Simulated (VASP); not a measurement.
OSZICAR of a VASP run on Mg (distorted hcp):

### OSZICAR
```
       N       E                     dE             d eps       ncg     rms          rms(c)
DAV:   1    -0.606727761212E+00   -0.60673E+00   -0.11568E+03  3552   0.387E+02
DAV:   2    -0.299880732080E+01   -0.23921E+01   -0.22828E+01  4716   0.258E+01
DAV:   3    -0.301555528071E+01   -0.16748E-01   -0.16728E-01  4848   0.285E+00
DAV:   4    -0.301560191650E+01   -0.46636E-04   -0.46636E-04  4908   0.129E-01
DAV:   5    -0.301560213700E+01   -0.22050E-06   -0.22033E-06  4728   0.700E-03    0.960E-01
DAV:   6    -0.300918381976E+01    0.64183E-02   -0.50111E-04  4410   0.250E-01    0.614E-01
DAV:   7    -0.300166759392E+01    0.75162E-02   -0.19406E-03  3792   0.432E-01    0.333E-02
DAV:   8    -0.300167740510E+01   -0.98112E-05   -0.12844E-05  5676   0.297E-02    0.727E-03
DAV:   9    -0.300167623307E+01    0.11720E-05   -0.11523E-06  3756   0.753E-03    0.647E-04
DAV:  10    -0.300167604574E+01    0.18733E-06   -0.84085E-09  2478   0.747E-04
   1 F= -.30016760E+01 E0= -.30017674E+01  d E =0.273951E-03
```

Problem. Which electronic solver shows in the log?

Solution. It is blocked Davidson (ALGO = Normal, or the opening steps of other solvers). The INCAR had ALGO = Normal.

Problem. Can the final energy be trusted as converged?

Solution. The run converged. It stopped with EDIFF = 1E-6, NELM = 100 (PBE GGA, plane waves, VASP's PBE PAW potentials (set 64)).

The crystal is Mg in a distorted hcp structure: the cell is strained slightly off hexagonal, and the atoms are displaced from their ideal sites. Neither was relaxed.
